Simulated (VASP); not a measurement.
Data:

```
CELL_PARAMETERS angstrom
      1.94034    -3.36077     0.00000
      1.94034     3.36077     0.00000
      0.00000     0.00000     4.82604
ATOMIC_POSITIONS crystal
  Mn 0.00000 0.00000 0.50000
  Mn 0.00000 0.00000 0.00000
  As 0.33333 0.66667 0.25000
  As 0.66667 0.33333 0.75000
```

Computed with vdW-DF2, VASP's PBE PAW potentials (set 64) (plane waves; VASP). Run with 520 eV cut-off, 10×10×7 Γ-centred mesh, tetrahedra with Blöchl corrections, potentials Mn_pv As.

Task: Predict the energy per atom (σ→0), band gap (on the k-mesh) with the smallest direct gap where there is one.

Result: 
```yaml
band gap (on the k-mesh): none (metal, semimetal or under 0.01 eV)
energy per atom (σ→0): -3.703 eV/atom
```

The absolute energy has meaning only against runs of the same code, potentials and settings.

The compound is MnAs in the NiAs type structure. It was relaxed first, which changed the volume by -8 %. The run is not spin-polarised, so no magnetic state was tried.
